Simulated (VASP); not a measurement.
```
VSe2
1.0
    0.00000     2.98655     2.98655
    2.98655     0.00000     2.98655
    2.98655     2.98655     0.00000
V Se
1 2
Direct
  0.00000   0.00000   0.00000
  0.25000   0.25000   0.25000
  0.75000   0.75000   0.75000
```
Starting moments (μB, in the order of the record's atoms V Se Se): 2.0 0.0 0.0.

The base run (VASP): PBE GGA, plane waves, VASP's PBE PAW potentials (set 64). Numerical set-up: 400 eV cut-off, 6×6×6 Γ-centred mesh, Gaussian smearing of 0.050 eV, potentials V_sv Se.

One setting is varied; ΔE counts from the base run. The base run took about 50 core-seconds. The timings are rough (shared machines, no repeats); factors under 2 mean little.

Pressures at a finite cut-off, here 400 eV, hold a Pulay part, which wasn't tested here.

```tsv
setting	cost over the base run	electronic steps	bands	ΔE (meV/atom)	pressure (GPa)
ISPIN = 1, the spin start removed	…	…	16	171.5	9.40
NUPDOWN = 0	within a factor of 2	16	17	171.5	9.40
MAGMOM = 0.4 0.0 0.0	within a factor of 2	16	16	0.0	11.73
MAGMOM = 4.0 0.0 0.0	within a factor of 2	17	18	0.0	11.73
MAGMOM = 0 0 0	within a factor of 2	17	16	171.5	9.39
NUPDOWN = 1	within a factor of 2	16	17	79.5	11.99
base run	reference	17	17	0.0	11.74
NUPDOWN = 2	within a factor of 2	16	17	7.0	11.79
```

Question: What belongs in the gaps?

Answer: 
- ISPIN = 1, the spin start removed, cost over the base run: about 1/3
- ISPIN = 1, the spin start removed, electronic steps: 15

Left out are runs that failed, have no time on record or changed the cell.

The structure was generated: VSe2 was put into the fluorite type (Fm-3m), which need not be its known phase. The cell was not relaxed at this level.
